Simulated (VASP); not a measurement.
Method: HSE06 screened hybrid, VASP's PBE PAW potentials (set 64) (plane waves; VASP).

VASP ran on this input.

**POSCAR**
```
Ga31ZnAs32
1
   11.5222104216     0.0000000000     0.0000000000
    0.0000000000    11.5222104216     0.0000000000
    0.0000000000     0.0000000000    11.5222104216
Ga As Zn
31 32 1
Direct
  0.5000142000   0.0001533446   0.0003161748
  0.7496782564   0.2501263181   0.0000396962
  0.7496574457   0.9996909709   0.2504809087
  0.0000035293   0.9999500884   0.0000452349
  0.2505039882   0.2503555434   0.0006099423
  0.4999749967   0.4999484810   0.0002658887
  0.7496323265   0.7496468751   0.0003475704
  0.2505038333   0.0005904639   0.2505546762
  0.5023172797   0.2515554998   0.2515311857
  0.7489491451   0.4979120285   0.2513569799
  0.4999838448   0.0001006506   0.5000493649
  0.7489007216   0.2512463330   0.4979359077
  0.7496300927   0.0003042008   0.7496353325
  0.9999141798   0.4998989237   0.0003768495
  0.2502203308   0.7498002283   0.0000117344
  0.0004230954   0.2503932328   0.2504838319
  0.2512439532   0.5021687183   0.2512692586
  0.4978994540   0.7489473520   0.2512373441
  0.9998702519   0.9999562284   0.5001023346
  0.2511865317   0.2512882299   0.5024331499
  0.7486910260   0.7487714491   0.5022913526
  0.2502878672   0.9997444288   0.7497350867
  0.4977522637   0.2511719875   0.7490535262
  0.7489891877   0.5019782365   0.7492030760
  0.9996957966   0.7497127356   0.2505007481
  0.0000565078   0.4999947844   0.5000344202
  0.2510982298   0.7490505189   0.4979223628
  0.9998248176   0.2501785565   0.7497316829
  0.2507617101   0.4980003744   0.7493460996
  0.5021432517   0.7489788098   0.7491963413
  0.0001637721   0.7497897126   0.7496431314
  0.6250428402   0.1248860718   0.1250900246
  0.8750987074   0.3749515825   0.1250582659
  0.8751549925   0.1249230783   0.3749853029
  0.1250975281   0.1251084973   0.1251239139
  0.3751932248   0.3752471277   0.1257926201
  0.6248478190   0.6248574189   0.1257283171
  0.8749203617   0.8749598778   0.1251111655
  0.3752810368   0.1258074966   0.3752918161
  0.6238645608   0.3764459841   0.3763760024
  0.8744577004   0.6249311651   0.3752211844
  0.6248055676   0.1256900267   0.6247939583
  0.8745015281   0.3751750817   0.6249192934
  0.8749236843   0.1250435248   0.8749589029
  0.1248116882   0.6250372945   0.1249980877
  0.3750340135   0.8752953741   0.1250062731
  0.1257327972   0.3752672101   0.3751722885
  0.3760504937   0.6241275288   0.3760714922
  0.6247820919   0.8744503415   0.3751938968
  0.1248369004   0.1247750083   0.6250382330
  0.3757443899   0.3760265766   0.6243855195
  0.6240403276   0.6241662550   0.6243091569
  0.8750907778   0.8752440363   0.6250539592
  0.3749339648   0.1248240737   0.8752893939
  0.6249422867   0.3750794962   0.8746233651
  0.8752667326   0.6250846915   0.8752654103
  0.1248684528   0.8753361453   0.3750168906
  0.1256177277   0.6249317375   0.6248253206
  0.3752166029   0.8744575506   0.6248535515
  0.1247758727   0.3749087864   0.8754265174
  0.3750692090   0.6249519340   0.8746366726
  0.6250983465   0.8753913241   0.8753229869
  0.1250554047   0.8749698640   0.8749312090
  0.4997174805   0.5001495327   0.5006778137
```

### KPOINTS
```
Automatic mesh
0
Gamma
1 1 1
0 0 0
```

**INCAR**
```
# general
SYSTEM    =  Ga31ZnAs32
PREC      =  Normal
ENCUT     =  400   # plane-wave cut-off (eV)
LREAL     =  Auto
LASPH     =  .TRUE.
ISYM      =  0
NELECT    =  264.0

# electronic loop
EDIFF     =  1E-5   # SCF stop (eV)
NELM      =  50
NELMIN    =  4
ALGO      =  Normal   # blocked Davidson
LMAXMIX   =  4   # l cut-off of mixed one-centre charges

# smearing
ISMEAR    =  0
SIGMA     =  0.05

# functional
GGA       =  PE   # PBE
LHFCALC   =  .TRUE.
AEXX      =  0.25
HFSCREEN  =  0.2   # 1/Angstrom
PRECFOCK  =  Fast

# ions
ISIF      =  0

# output
LWAVE     =  .FALSE.
LCHARG    =  .FALSE.
```

POTCAR, in this order: Ga As Zn (PBE.64 set). Program: vasp_gam. Read from the step before: WAVECAR.

The cell is charged, with a uniform compensating background. The supercell is sampled at Γ alone, which is coarse: total energies, pressure and levels can be off, energies of defects by several tenths of an eV.

### Question
Estimate the energy per atom (σ→0).

### Answer

```yaml
energy per atom (σ→0): -469.0 kJ/mol of atoms
```

File OSZICAR:
```
...
DAV:  36    -0.311125911962E+03   -0.23750E-04   -0.82435E-04   367   0.211E-02    0.635E-02
DAV:  37    -0.311125914235E+03   -0.22733E-05   -0.55279E-04   380   0.185E-02    0.540E-02
DAV:  38    -0.311125905128E+03    0.91073E-05   -0.34939E-04   367   0.158E-02    0.448E-02
DAV:  39    -0.311125891780E+03    0.13348E-04   -0.20618E-04   348   0.132E-02    0.361E-02
DAV:  40    -0.311125878465E+03    0.13315E-04   -0.11209E-04   247   0.109E-02    0.282E-02
DAV:  41    -0.311125867619E+03    0.10846E-04   -0.57944E-05   220   0.942E-03    0.211E-02
DAV:  42    -0.311125860213E+03    0.74064E-05   -0.25279E-05   191   0.720E-03
   1 F= -.31112586E+03 E0= -.31112243E+03  d E =-.685974E-02
```

The cell is a supercell with a defect, built from GaAs (zinc blende): Zn_Ga, charge +1. The cell's shape comes from a PBE relaxation. The run is not spin-polarised, so no state with unpaired spins was tried.
